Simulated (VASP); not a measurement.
A 63-atom supercell of SiC (zinc blende) holds V on the Si site with a neighbouring C vacancy in charge state +1. It is relaxed twice, with the total moment held at 0 and at 2 μB. The numbers are results of PBE GGA, VASP's PBE PAW potentials (set 64) (plane waves; VASP), not measurements. Numerical set-up: PREC = Normal, LREAL = Auto, ISYM = 0, NELECT = 260.0, EDIFF = 1E-5, 400 eV cut-off, 1×1×1 Γ-centred mesh, Gaussian smearing of 0.050 eV, potentials Si C V_sv.

The cell is charged, with a uniform compensating background. The supercell is sampled at Γ alone, which is coarse: total energies, pressure and levels can be off, energies of defects by several tenths of an eV.

### Question
Which spin state lies lower, and by how much?

### Answer
The state with 2 μB lies lower, by 0.16 eV.

The cell is a supercell with a defect, built from SiC (zinc blende). The state with 0 μB was run without spin polarisation, so opposed local moments that cancel were not tried; the state with 2 μB was run spin-polarised.
